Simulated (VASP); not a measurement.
Method: PBE GGA, VASP's PBE PAW potentials (set 64) (plane waves; VASP).

A VASP calculation is set up with these files.

INCAR:
```
SYSTEM = MnAs
PREC = Accurate
ENCUT = 480
EDIFF = 1E-7
NELM = 100
ALGO = Normal
LREAL = .FALSE.
LASPH = .TRUE.
ISMEAR = 1
SIGMA = 0.1
GGA = PE
LMAXMIX = 4
ISPIN = 2
MAGMOM = 2.9 2.9 -0.1 -0.1
LORBIT = 10
LWAVE = .FALSE.
LCHARG = .FALSE.
ISIF = 2
```

POSCAR:
```
MnAs
1
    1.7599822731    -3.1213037331     0.0000000000
    1.8862929325     3.1942292372     0.0000000000
    0.0000000000     0.0000000000     5.4965676819
Mn As
2 2
Direct
  0.0000000000   0.0000000000   0.5000000000
  0.0000000000   0.0000000000   0.0000000000
  0.3333330000   0.6666670000   0.2500000000
  0.6666670000   0.3333330000   0.7500000000
```

File KPOINTS:
```
Automatic mesh
0
Gamma
10 10 6
0 0 0
```

POTCAR, in this order: Mn_pv As (PBE.64 set). Program: vasp_std.

The run wrote:

### OUTCAR
```
 ion  position               nearest neighbor table
   1  0.000  0.000  0.500-   4 2.48   3 2.48   4 2.51   3 2.51   4 2.54   3 2.54   2 2.75   2 2.75
  LATTYP: Found a simple monoclinic cell.
 ALAT       =     3.5833049823
 B/A-ratio  =     1.5339380011
 C/A-ratio  =     1.0177767189
 COS(beta)  =    -0.4736456421
 Subroutine PRICEL returns:
 Original cell was already a primitive cell.
 Subroutine GETGRP returns: Found  4 space group operations
The static configuration has the point symmetry S_2 .
 The point group associated with its full space group is C_2h.
The dynamic configuration has the point symmetry S_2 .
The overall configuration has the point symmetry S_2 .
 Subroutine INISYM returns: Found  4 space group operations
 Subroutine IBZKPT returns following result:
 Found    208 irreducible k-points:

 Following reciprocal coordinates:
            Coordinates               Weight
  0.000000  0.000000  0.000000      1.000000
  0.100000  0.000000  0.000000      2.000000
  0.200000  0.000000  0.000000      2.000000
  0.300000  0.000000  0.000000      2.000000
  0.400000  0.000000  0.000000      2.000000
  0.500000  0.000000  0.000000      1.000000
  0.000000  0.100000  0.000000      2.000000
  0.100000  0.100000  0.000000      2.000000
  0.200000  0.100000  0.000000      2.000000
  0.300000  0.100000  0.000000      2.000000
  0.400000  0.100000  0.000000      2.000000
  0.500000  0.100000  0.000000      2.000000
 -0.400000  0.100000  0.000000      2.000000
 -0.300000  0.100000  0.000000      2.000000
 -0.200000  0.100000  0.000000      2.000000
 -0.100000  0.100000  0.000000      2.000000
  0.000000  0.200000  0.000000      2.000000
  0.100000  0.200000  0.000000      2.000000
  0.200000  0.200000  0.000000      2.000000
  0.300000  0.200000  0.000000      2.000000
...
```

### OSZICAR
```
       N       E                     dE             d eps       ncg     rms          rms(c)
DAV:   1     0.331181703729E+03    0.33118E+03   -0.18982E+04 22104   0.147E+03
DAV:   2    -0.108848921534E+02   -0.34207E+03   -0.33018E+03 21030   0.419E+02
DAV:   3    -0.304904893597E+02   -0.19606E+02   -0.19007E+02 25149   0.106E+02
DAV:   4    -0.309317541001E+02   -0.44126E+00   -0.43945E+00 22456   0.149E+01
DAV:   5    -0.309375840872E+02   -0.58300E-02   -0.58280E-02 24201   0.201E+00    0.179E+01
DAV:   6    -0.320922163450E+02   -0.11546E+01   -0.42204E+01 21964   0.660E+01    0.213E+01
DAV:   7    -0.281650023460E+02    0.39272E+01   -0.16974E+01 21240   0.459E+01    0.526E+00
DAV:   8    -0.282606651849E+02   -0.95663E-01   -0.10929E+00 21445   0.561E+00    0.298E+00
DAV:   9    -0.282509938053E+02    0.96714E-02   -0.17614E-01 22171   0.356E+00    0.111E+00
DAV:  10    -0.282525538798E+02   -0.15601E-02   -0.19003E-02 22093   0.973E-01    0.591E-01
DAV:  11    -0.282529177409E+02   -0.36386E-03   -0.43154E-03 22965   0.579E-01    0.185E-01
DAV:  12    -0.282529906945E+02   -0.72954E-04   -0.53825E-04 25694   0.195E-01    0.536E-02
DAV:  13    -0.282529861608E+02    0.45337E-05   -0.69882E-05 23087   0.560E-02    0.227E-02
DAV:  14    -0.282529888920E+02   -0.27312E-05   -0.14361E-05 22818   0.324E-02    0.721E-03
DAV:  15    -0.282529880570E+02    0.83498E-06   -0.12472E-06 21655   0.797E-03    0.337E-03
DAV:  16    -0.282529877394E+02    0.31761E-06   -0.19229E-07 15737   0.301E-03    0.127E-03
DAV:  17    -0.282529876194E+02    0.11995E-06   -0.38378E-08 10712   0.141E-03    0.548E-04
DAV:  18    -0.282529876507E+02   -0.31246E-07   -0.89159E-09 10641   0.764E-04
   1 F= -.28252988E+02 E0= -.28252925E+02  d E =-.186558E-03  mag=     5.5804
```

### OUTCAR
```
------------------------ aborting loop because EDIFF is reached ----------------------------------------
  FORCE on cell =-STRESS in cart. coord.  units (eV):
  Direction    XX          YY          ZZ          XY          YZ          ZX
  --------------------------------------------------------------------------------------
  Total        0.1651309      0.0593635      0.1221598     -0.9535447      0.0000000      0.0000000
  in kB        4.1820738      1.5034283      3.0937945    -24.1492890      0.0000000      0.0000000
  external PRESSURE =       2.9264322 kB  Pullay stress =       0.0000000 kB
  volume of cell :       63.26
      direct lattice vectors                 reciprocal lattice vectors
     1.759982273 -3.121303733  0.000000000     0.277530282 -0.163890370  0.000000000
     1.886292932  3.194229237  0.000000000     0.271194157  0.152915881  0.000000000
     0.000000000  0.000000000  5.496567682     0.000000000  0.000000000  0.181931718
 POSITION                                       TOTAL-FORCE (eV/Angst)
 -----------------------------------------------------------------------------------
      0.00000      0.00000      2.74828         0.000000     -0.000000      0.000000
      0.00000      0.00000      0.00000         0.000000      0.000000      0.000000
      1.84419      1.08905      1.37414        -0.244351      0.012192      0.000000
      1.80209     -1.01613      4.12243         0.244351     -0.012192      0.000000
 -----------------------------------------------------------------------------------
    total drift:                                0.000000      0.000000      0.000000
  FREE ENERGIE OF THE ION-ELECTRON SYSTEM (eV)
  ---------------------------------------------------
  free  energy   TOTEN  =       -28.2529876507 eV

  energy  without entropy=      -28.2528010930  energy(sigma->0) =      -28.25292546

 total charge

# of ion       s       p       d       tot
------------------------------------------
    1        0.293   6.271   5.124  11.687
    2        0.293   6.271   5.124  11.687
    3        1.215   1.539   0.063   2.817
    4        1.215   1.539   0.063   2.817
--------------------------------------------------
tot          3.016  15.618  10.373  29.008

 magnetization (x)

# of ion       s       p       d       tot
------------------------------------------
    1        0.030   0.024   2.810   2.864
    2        0.030   0.024   2.810   2.864
    3       -0.000  -0.125   0.007  -0.119
    4       -0.000  -0.125   0.007  -0.119
--------------------------------------------------
tot          0.060  -0.202   5.633   5.491
```
(Selected blocks of OUTCAR.)

The compound is MnAs in the NiAs type structure. This cell was strained or had an atom moved on purpose.
